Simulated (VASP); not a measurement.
OSZICAR of a VASP run on PtSe2:

**OSZICAR**
```
...
RMM:   6    -0.336137844333E+01   -0.21681E-03   -0.15043E-03   804   0.840E-02    0.413E-02
RMM:   7    -0.336196906916E+01   -0.59063E-03   -0.20697E-04   812   0.327E-02    0.265E-02
RMM:   8    -0.336559447675E+01   -0.36254E-02   -0.20672E-04   771   0.467E-02    0.497E-03
RMM:   9    -0.336600044146E+01   -0.40596E-03   -0.16583E-04   837   0.107E-02    0.205E-03
RMM:  10    -0.336614395040E+01   -0.14351E-03   -0.28266E-06   828   0.342E-03    0.105E-03
RMM:  11    -0.336617459840E+01   -0.30648E-04   -0.72642E-06   818   0.210E-03    0.239E-04
RMM:  12    -0.336617691298E+01   -0.23146E-05   -0.62377E-06   923   0.430E-04    0.146E-04
RMM:  13    -0.336618756589E+01   -0.10653E-04   -0.16216E-06   844   0.250E-04    0.285E-05
RMM:  14    -0.336618634533E+01    0.12206E-05   -0.35930E-07   755   0.101E-04    0.227E-05
RMM:  15    -0.336618456053E+01    0.17848E-05   -0.96317E-07   806   0.140E-04    0.168E-05
RMM:  16    -0.336618464161E+01   -0.81085E-07   -0.85044E-07   642   0.831E-05    0.126E-05
RMM:  17    -0.336618512317E+01   -0.48155E-06   -0.80758E-07   660   0.864E-05    0.412E-06
 Linear response to external field, progress :
  Direction:   3
       N       E                     dE             d eps       ncg     rms          rms(c)
RMM:   1    -0.207775545344E+01   -0.20778E+01   -0.12281E+01   492   0.676E+00
RMM:   2    -0.223337263323E+01   -0.15562E+00   -0.88744E-02   401   0.140E+00    0.489E+00
RMM:   3    -0.178270563575E+01    0.45067E+00   -0.68436E+00   491   0.984E+00    0.542E+00
RMM:   4    -0.295574391644E+00    0.14871E+01   -0.14837E+00   396   0.499E+00    0.516E-01
RMM:   5    -0.259676700697E+00    0.35898E-01   -0.13207E-01   389   0.155E+00    0.247E-01
RMM:   6    -0.256320108295E+00    0.33566E-02   -0.38907E-03   397   0.274E-01    0.190E-01
RMM:   7    -0.253381030391E+00    0.29391E-02   -0.40677E-03   392   0.310E-01    0.675E-02
RMM:   8    -0.252919605942E+00    0.46142E-03   -0.15628E-04   397   0.621E-02    0.505E-02
RMM:   9    -0.252712114747E+00    0.20749E-03   -0.10740E-03   423   0.113E-01    0.226E-02
RMM:  10    -0.253084227761E+00   -0.37211E-03   -0.21064E-04   411   0.507E-02    0.145E-02
RMM:  11    -0.253639880075E+00   -0.55565E-03   -0.40988E-04   425   0.515E-02    0.144E-02
RMM:  12    -0.253642162087E+00   -0.22820E-05    0.10370E-04   418   0.163E-02    0.611E-03
RMM:  13    -0.253873070828E+00   -0.23091E-03   -0.31752E-04   443   0.237E-02    0.259E-03
RMM:  14    -0.253904760424E+00   -0.31690E-04   -0.22730E-06   434   0.714E-03    0.216E-03
RMM:  15    -0.253910405262E+00   -0.56448E-05    0.63054E-05   435   0.534E-03    0.398E-04
RMM:  16    -0.253915533590E+00   -0.51283E-05   -0.30602E-05   417   0.915E-04    0.182E-04
RMM:  17    -0.253915462753E+00    0.70836E-07    0.16258E-05   413   0.963E-04    0.122E-04
RMM:  18    -0.253915080082E+00    0.38267E-06   -0.73860E-07   333   0.246E-04    0.375E-05
RMM:  19    -0.253914877653E+00    0.20243E-06   -0.93445E-07   225   0.881E-05    0.108E-05
RMM:  20    -0.253914688800E+00    0.18885E-06   -0.34488E-07   171   0.613E-05    0.694E-06
 Linear response DOF=           4
 Linear response progress:
  Degree of freedom:   1/  4
       N       E                     dE             d eps       ncg     rms          rms(c)
RMM:   1    -0.250758921651E+00   -0.25076E+00   -0.25269E-01   811   0.375E+00
RMM:   2    -0.245033556884E+00    0.57254E-02   -0.72003E-03   728   0.550E-01    0.222E-01
RMM:   3    -0.244871481786E+00    0.16208E-03   -0.50577E-04   721   0.147E-01    0.131E-01
RMM:   4    -0.245462448318E+00   -0.59097E-03   -0.75220E-04   752   0.168E-01    0.256E-02
RMM:   5    -0.245453469598E+00    0.89787E-05   -0.34758E-05   730   0.516E-02    0.970E-03
RMM:   6    -0.245474615303E+00   -0.21146E-04   -0.84318E-06   795   0.149E-02    0.178E-03
RMM:   7    -0.245462772636E+00    0.11843E-04    0.27917E-07   781   0.637E-03    0.122E-03
RMM:   8    -0.245454769287E+00    0.80033E-05    0.37955E-07   737   0.199E-03    0.272E-04
RMM:   9    -0.245452408805E+00    0.23605E-05    0.24975E-07   806   0.971E-04    0.190E-04
RMM:  10    -0.245453158277E+00   -0.74947E-06    0.12062E-07   774   0.446E-04    0.311E-05
RMM:  11    -0.245453477009E+00   -0.31873E-06    0.41610E-08   876   0.960E-05    0.148E-05
RMM:  12    -0.245453678002E+00   -0.20099E-06   -0.32778E-08   930   0.362E-05    0.205E-06
RMM:  13    -0.245453704307E+00   -0.26305E-07   -0.36801E-08  1077   0.173E-05    0.289E-06
RMM:  14    -0.245453679120E+00    0.25186E-07   -0.86398E-09  1079   0.142E-05    0.340E-07
RMM:  15    -0.245453683363E+00   -0.42423E-08   -0.16731E-08   986   0.121E-05    0.199E-07
 Linear response progress:
  Degree of freedom:   2/  4
       N       E                     dE             d eps       ncg     rms          rms(c)
RMM:   1    -0.288253522136E+00   -0.28825E+00   -0.24748E-01   423   0.374E+00
RMM:   2    -0.281601282262E+00    0.66522E-02   -0.72883E-03   370   0.594E-01    0.239E-01
RMM:   3    -0.281490249827E+00    0.11103E-03   -0.17755E-03   391   0.227E-01    0.153E-01
RMM:   4    -0.281292977618E+00    0.19727E-03   -0.38982E-04   389   0.952E-02    0.972E-02
RMM:   5    -0.281666432083E+00   -0.37345E-03   -0.30363E-04   401   0.130E-01    0.158E-02
RMM:   6    -0.281700354278E+00   -0.33922E-04   -0.31395E-05   385   0.354E-02    0.338E-03
RMM:   7    -0.281689195010E+00    0.11159E-04   -0.11073E-06   393   0.723E-03    0.149E-03
RMM:   8    -0.281678818168E+00    0.10377E-04   -0.16997E-07   399   0.163E-03    0.600E-04
RMM:   9    -0.281676535950E+00    0.22822E-05   -0.97722E-08   398   0.106E-03    0.137E-04
RMM:  10    -0.281677925087E+00   -0.13891E-05   -0.23187E-08   405   0.353E-04    0.672E-05
RMM:  11    -0.281678345238E+00   -0.42015E-06   -0.16157E-08   404   0.187E-04    0.289E-05
RMM:  12    -0.281678269445E+00    0.75793E-07   -0.28086E-08   421   0.142E-04    0.267E-05
RMM:  13    -0.281678399870E+00   -0.13043E-06   -0.11280E-07   434   0.139E-04    0.145E-05
RMM:  14    -0.281678380079E+00    0.19792E-07   -0.11588E-07   428   0.687E-05    0.787E-06
RMM:  15    -0.281678310662E+00    0.69417E-07   -0.76040E-08   420   0.230E-05    0.252E-06
RMM:  16    -0.281678314692E+00   -0.40304E-08   -0.31184E-08   391   0.103E-05    0.131E-06
 Linear response progress:
  Degree of freedom:   3/  4
       N       E                     dE             d eps       ncg     rms          rms(c)
RMM:   1    -0.733545645756E-01   -0.73355E-01    0.55908E-02  1736   0.166E+00
RMM:   2    -0.731053490968E-01    0.24922E-03   -0.25401E-03  1139   0.254E-01    0.958E-02
RMM:   3    -0.731203957226E-01   -0.15047E-04   -0.10841E-04  1196   0.556E-02    0.557E-02
RMM:   4    -0.731588254999E-01   -0.38430E-04   -0.32741E-05  1229   0.381E-02    0.542E-03
RMM:   5    -0.731508238882E-01    0.80016E-05   -0.28621E-06  1291   0.630E-03    0.195E-03
RMM:   6    -0.731467724500E-01    0.40514E-05   -0.17507E-06  1273   0.263E-03    0.393E-04
RMM:   7    -0.731471674436E-01   -0.39499E-06   -0.14085E-06  1312   0.680E-04    0.210E-04
RMM:   8    -0.731474838278E-01   -0.31638E-06    0.94559E-09  1294   0.366E-04    0.730E-05
RMM:   9    -0.731474503238E-01    0.33504E-07    0.69307E-09  1381   0.111E-04    0.328E-05
RMM:  10    -0.731473929206E-01    0.57403E-07   -0.90328E-08  1327   0.750E-05    0.882E-06
RMM:  11    -0.731474031142E-01   -0.10194E-07   -0.93416E-08  1844   0.278E-05    0.443E-06
RMM:  12    -0.731474143025E-01   -0.11188E-07   -0.30211E-08  1852   0.192E-05    0.259E-06
RMM:  13    -0.731474278823E-01   -0.13580E-07   -0.27509E-08  1828   0.194E-05    0.585E-07
RMM:  14    -0.731474272560E-01    0.62627E-09   -0.26710E-08  1727   0.173E-05    0.281E-07
 Linear response progress:
  Degree of freedom:   4/  4
       N       E                     dE             d eps       ncg     rms          rms(c)
RMM:   1    -0.113232251418E+00   -0.11323E+00    0.60287E-02   521   0.165E+00
RMM:   2    -0.112493917690E+00    0.73833E-03   -0.22054E-03   376   0.273E-01    0.162E-01
RMM:   3    -0.112333659279E+00    0.16026E-03   -0.35044E-04   396   0.907E-02    0.991E-02
RMM:   4    -0.112252883616E+00    0.80776E-04   -0.22407E-04   402   0.681E-02    0.684E-02
RMM:   5    -0.112193297626E+00    0.59586E-04   -0.41504E-05   398   0.387E-02    0.927E-03
RMM:   6    -0.112203335008E+00   -0.10037E-04   -0.39845E-06   390   0.132E-02    0.568E-03
RMM:   7    -0.112206735922E+00   -0.34009E-05   -0.74242E-07   396   0.434E-03    0.207E-03
RMM:   8    -0.112209277976E+00   -0.25421E-05   -0.17189E-07   400   0.183E-03    0.513E-04
RMM:   9    -0.112210718650E+00   -0.14407E-05   -0.26979E-08   404   0.911E-04    0.215E-04
RMM:  10    -0.112213538602E+00   -0.28200E-05   -0.74226E-08   395   0.672E-04    0.185E-04
RMM:  11    -0.112216180305E+00   -0.26417E-05   -0.13797E-07   421   0.543E-04    0.734E-05
RMM:  12    -0.112216580250E+00   -0.39995E-06   -0.35986E-07   411   0.225E-04    0.410E-05
RMM:  13    -0.112216784393E+00   -0.20414E-06   -0.68504E-07   431   0.185E-04    0.288E-05
RMM:  14    -0.112216822186E+00   -0.37793E-07   -0.17455E-07   441   0.183E-04    0.162E-05
RMM:  15    -0.112216844963E+00   -0.22777E-07   -0.89283E-09   428   0.728E-05    0.962E-06
RMM:  16    -0.112216848037E+00   -0.30744E-08   -0.70008E-08   432   0.723E-05    0.374E-06
 Linear response finished
```

### Question
Which electronic solver shows in the log?

### Answer
It is RMM-DIIS, which VASP uses for the linear-response loops shown here. It doesn't tell the ground state's solver: the INCAR had ALGO = Normal, which is blocked Davidson.

### Question
Did the linear response to the four atomic displacements converge?

### Answer
Yes. Each of the four loops ends with an energy change below EDIFF = 1E-8, well before NELM = 100. The E column here is a response energy, not the total energy of the sheet (PBE GGA, plane waves, VASP's PBE PAW potentials (set 64)).  The cell holds a wide vacuum, so values per volume refer to the whole cell.

The cell is a sheet with vacuum, built from a generated structure that was not relaxed: forces reach 1.1 eV/Å.
